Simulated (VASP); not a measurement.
VASP runs on ZnSe (space group F-43m) share one base input (PBE GGA, plane waves, VASP's PBE PAW potentials (set 64)) and change the settings named in each case.

**KPOINTS**
```
Automatic mesh
0
Gamma
5 5 5
0 0 0
```

### INCAR
```
! general
SYSTEM  = ZnSe
PREC    = Accurate
ENCUT   = 300   ! plane-wave cut-off (eV)
LREAL   = .FALSE.   ! projection in real space or not
LASPH   = .TRUE.

! electronic loop
EDIFF   = 1E-6   ! SCF stop (eV)
NELM    = 100   ! most electronic steps
ALGO    = Normal   ! blocked Davidson
LMAXMIX = 4   ! l cut-off of mixed one-centre charges

! smearing
ISMEAR  = 0
SIGMA   = 0.01

! functional
GGA     = PE   ! PBE

! ions
ISIF    = 2

! output
LWAVE   = .FALSE.
LCHARG  = .FALSE.
```

POSCAR:
```
ZnSe
1.0
  0.0000000000   2.8324450000   2.8324450000
  2.8324450000   0.0000000000   2.8324450000
  2.8324450000   2.8324450000   0.0000000000
Zn Se
1 1
Cart
  0.0000000000   0.0000000000   0.0000000000
  4.2486675000   4.2486675000   4.2486675000
```

POTCAR, in this order: Zn Se (PBE.64 set). Program: vasp_std.

| change | E (eV/atom) | P (GPa) | gap on the mesh (eV) |
|---|---|---|---|
| base run | -3.0001 | 2.45 | 1.29 |
| GGA_COMPAT = .FALSE., LNONCOLLINEAR = .TRUE., LSORBIT = .TRUE., MAGMOM = 0.0 0.0 0.0 0.0 0.0 0.0, program vasp_ncl | -3.0112 | 2.46 | 1.16 |
| GGA removed, GGA_COMPAT = .FALSE., LNONCOLLINEAR = .TRUE., LSORBIT = .TRUE., MAGMOM = 0.0 0.0 0.0 0.0 0.0 0.0, POTCAR Zn Se (LDA.64 set), program vasp_ncl | -3.6768 | -2.96 | 0.93 |
| AEXX = 0.25, HFSCREEN = 0.2, ISYM = 3, LHFCALC = .TRUE., PRECFOCK = Fast, KPOINTS 2×2×2 Γ-centred mesh | (withheld) | (withheld) | (withheld) |
| KPOINTS 2×2×2 Γ-centred mesh | -2.2713 | 8.21 | 1.16 |
| AEXX = 0.25, HFSCREEN = 0.2, ISYM = 3, LHFCALC = .TRUE., PRECFOCK = Fast, KPOINTS 3×3×3 Γ-centred mesh | -3.6021 | 2.36 | 2.50 |
| KPOINTS 3×3×3 Γ-centred mesh | -2.8683 | 3.68 | 1.25 |
| AEXX = 0.25, HFSCREEN = 0.2, ISYM = 3, LHFCALC = .TRUE., PRECFOCK = Fast, KPOINTS 4×4×4 Γ-centred mesh | (withheld) | (withheld) | (withheld) |
| KPOINTS 4×4×4 Γ-centred mesh | -2.9756 | 2.70 | 1.28 |
| AEXX = 0.25, HFRCUT = -1, ISYM = 3, LHFCALC = .TRUE., PRECFOCK = Fast, KPOINTS 2×2×2 Γ-centred mesh | -3.3098 | 6.27 | 3.36 |
| KPOINTS 2×2×2 Γ-centred mesh | -2.2713 | 8.21 | 1.16 |
| AEXX = 0.25, HFRCUT = -1, ISYM = 3, LHFCALC = .TRUE., PRECFOCK = Fast, KPOINTS 3×3×3 Γ-centred mesh | -3.8636 | 2.11 | 3.20 |
| KPOINTS 3×3×3 Γ-centred mesh | -2.8683 | 3.68 | 1.25 |

Question: What belongs in the gaps?

Answer: 
- AEXX = 0.25, HFSCREEN = 0.2, ISYM = 3, LHFCALC = .TRUE., PRECFOCK = Fast, KPOINTS 4×4×4 Γ-centred mesh, E (eV/atom): -3.6935
- AEXX = 0.25, HFSCREEN = 0.2, ISYM = 3, LHFCALC = .TRUE., PRECFOCK = Fast, KPOINTS 4×4×4 Γ-centred mesh, P (GPa): 1.46
- AEXX = 0.25, HFSCREEN = 0.2, ISYM = 3, LHFCALC = .TRUE., PRECFOCK = Fast, KPOINTS 4×4×4 Γ-centred mesh, gap on the mesh (eV): 2.45
- AEXX = 0.25, HFSCREEN = 0.2, ISYM = 3, LHFCALC = .TRUE., PRECFOCK = Fast, KPOINTS 2×2×2 Γ-centred mesh, E (eV/atom): -3.0985
- AEXX = 0.25, HFSCREEN = 0.2, ISYM = 3, LHFCALC = .TRUE., PRECFOCK = Fast, KPOINTS 2×2×2 Γ-centred mesh, P (GPa): 6.53
- AEXX = 0.25, HFSCREEN = 0.2, ISYM = 3, LHFCALC = .TRUE., PRECFOCK = Fast, KPOINTS 2×2×2 Γ-centred mesh, gap on the mesh (eV): 2.67

Energies of different potentials or functionals have different zeros.

The structure comes from a computed database's ZnSe entry; how it stands against other phases isn't given here. The cell was not relaxed at this level.
